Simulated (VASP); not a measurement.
The system is TiBrF3.

```
Ti Br F
1.0
     4.05992    0.00000    0.00000
     0.00000    4.19089    0.00000
     0.00000    0.00000    4.41196
Ti Br F
1 1 3
Direct
  0.50000 0.50000 0.50000
  0.00000 0.00000 0.00000
  0.00000 0.50000 0.50000
  0.50000 0.50000 0.00000
  0.50000 0.00000 0.50000
```

The cell was built by a generator and needn't be a form met in nature.

- Program: VASP 6.6.1
- Task: relaxation of cell and atoms
- Functional: PBE
- Potentials or basis: VASP PAW PBE potentials, release 64 (Ti_sv, Br, F)
- Cutoff: 520 eV
- k mesh: 4 × 3 × 3
- Occupations: gaussian, width 0.15 eV
- Spin: no spin polarisation

At the start: pressure -7.4 GPa; volume 15.01 Å³/atom.

Task: Where does the relaxation end?

Result: Over 6 steps the energy falls by 49.0 meV/atom and the volume is 13.58 Å³/atom (-9.5 %); space group Pm-3m (No. 221, to 0.05 Å).

The path:
```tsv
step	energy change (eV)	largest force (eV/Å)	pressure (GPa)	volume (Å³)
1	0.0000	0.0000	-7.38	75.07
2	-0.2030	0.0000	1.21	67.79
3	-0.2032	0.0000	0.88	67.96
4	-0.2357	0.0000	0.60	67.94
5	-0.2451	0.0000	0.60	67.90
6	-0.2452	0.0000	0.46	67.90
```

Final structure:
```xyz
5
Lattice="4.0928 0.0000 0.0000 0.0000 4.0644 0.0000 0.0000 0.0000 4.0819" Properties=species:S:1:pos:R:3 pbc="T T T"
Ti    2.0464    2.0322    2.0409
Br    0.0000    0.0000    0.0000
F     0.0000    2.0322    2.0409
F     2.0464    2.0322    0.0000
F     2.0464    0.0000    2.0409
```

Caveat: the k mesh is coarse (spacing up to 0.50 Å⁻¹), so the values aren't converged; the relaxation stopped at a loose force limit of 0.08 eV/Å, so its end isn't a converged minimum.

Cost: the PBE cell relaxation behind this (5 atoms in its input) took 39 s on one MPI rank of Intel Xeon Platinum 8559C (Emerald Rapids). The command was `mpirun -np 1 vasp_std > vasp.out`. The host was shared, so the time is rough.
